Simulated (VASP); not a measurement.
Here is the system:

```xyz
2
Lattice="1.2774 0.7375 2.0862 -1.2774 0.7375 2.0862 0.0000 -1.4750 2.0862" Properties=species:S:1:pos:R:3 pbc="T T T"
B      0.0000     0.0000     5.4762
N      0.0000     0.0000     0.7823
```

These are r2SCAN meta-GGA, VASP's PBE PAW potentials (set 64) (plane waves; VASP) values and carry that method's errors. Run with 520 eV cut-off, 16×16×16 Γ-centred mesh, Gaussian smearing of 0.010 eV, potentials B N.

Give the direction-averaged independent-particle dielectric function (no local fields, no excitons; fine structure, with the heights of sharp peaks, carries the noise of the k-mesh).

```json
[
 {"ħω (eV)": "0.00", "ε₁": "4.41", "ε₂": "0.00"},
 {"ħω (eV)": "0.50", "ε₁": "4.42", "ε₂": "0.00"},
 {"ħω (eV)": "1.00", "ε₁": "4.43", "ε₂": "0.00"},
 {"ħω (eV)": "1.50", "ε₁": "4.46", "ε₂": "0.00"},
 {"ħω (eV)": "2.00", "ε₁": "4.49", "ε₂": "0.00"},
 {"ħω (eV)": "2.50", "ε₁": "4.54", "ε₂": "0.00"},
 {"ħω (eV)": "3.00", "ε₁": "4.59", "ε₂": "0.00"},
 {"ħω (eV)": "3.50", "ε₁": "4.67", "ε₂": "0.00"},
 {"ħω (eV)": "4.10", "ε₁": "4.77", "ε₂": "0.00"},
 {"ħω (eV)": "4.60", "ε₁": "4.88", "ε₂": "0.00"},
 {"ħω (eV)": "5.10", "ε₁": "5.01", "ε₂": "0.00"},
 {"ħω (eV)": "5.60", "ε₁": "5.17", "ε₂": "0.00"},
 {"ħω (eV)": "6.10", "ε₁": "5.36", "ε₂": "0.00"},
 {"ħω (eV)": "6.60", "ε₁": "5.59", "ε₂": "0.00"},
 {"ħω (eV)": "7.10", "ε₁": "5.88", "ε₂": "0.00"},
 {"ħω (eV)": "7.60", "ε₁": "6.24", "ε₂": "0.00"},
 {"ħω (eV)": "8.20", "ε₁": "6.83", "ε₂": "0.00"},
 {"ħω (eV)": "8.70", "ε₁": "7.54", "ε₂": "0.00"},
 {"ħω (eV)": "9.20", "ε₁": "8.70", "ε₂": "0.00"},
 {"ħω (eV)": "9.70", "ε₁": "10.53", "ε₂": "1.99"},
 {"ħω (eV)": "10.20", "ε₁": "11.91", "ε₂": "2.48"},
 {"ħω (eV)": "10.70", "ε₁": "10.71", "ε₂": "6.99"},
 {"ħω (eV)": "11.20", "ε₁": "9.03", "ε₂": "8.12"},
 {"ħω (eV)": "11.70", "ε₁": "8.84", "ε₂": "6.72"},
 {"ħω (eV)": "12.30", "ε₁": "7.30", "ε₂": "10.10"},
 {"ħω (eV)": "12.80", "ε₁": "1.93", "ε₂": "15.59"},
 {"ħω (eV)": "13.30", "ε₁": "-3.22", "ε₂": "10.16"},
 {"ħω (eV)": "13.80", "ε₁": "-3.41", "ε₂": "7.47"},
 {"ħω (eV)": "14.30", "ε₁": "-3.02", "ε₂": "5.64"},
 {"ħω (eV)": "14.80", "ε₁": "-0.07", "ε₂": "3.42"},
 {"ħω (eV)": "15.30", "ε₁": "-1.17", "ε₂": "6.44"},
 {"ħω (eV)": "15.80", "ε₁": "-4.23", "ε₂": "5.76"},
 {"ħω (eV)": "16.40", "ε₁": "-2.37", "ε₂": "1.72"},
 {"ħω (eV)": "16.90", "ε₁": "-2.11", "ε₂": "4.20"},
 {"ħω (eV)": "17.40", "ε₁": "-1.71", "ε₂": "3.00"},
 {"ħω (eV)": "17.90", "ε₁": "-1.90", "ε₂": "3.01"},
 {"ħω (eV)": "18.40", "ε₁": "-2.70", "ε₂": "1.37"},
 {"ħω (eV)": "18.90", "ε₁": "-2.12", "ε₂": "2.13"},
 {"ħω (eV)": "19.40", "ε₁": "-1.76", "ε₂": "1.43"},
 {"ħω (eV)": "20.00", "ε₁": "-1.28", "ε₂": "1.65"}
]
```
Among the listed energies ε₂ is largest at 12.80 eV; the smaller ups and downs around it are largely noise of the k-mesh. ε₁(0) averages 4.41, so the electronic refractive index below the gap tends to √4.41 = 2.10.

The structure was generated: BN was put into the alpha-GeTe type (R3m), which need not be its known phase. It was relaxed first, which changed the volume by +7 %. The relaxed cell has space group F-43m.
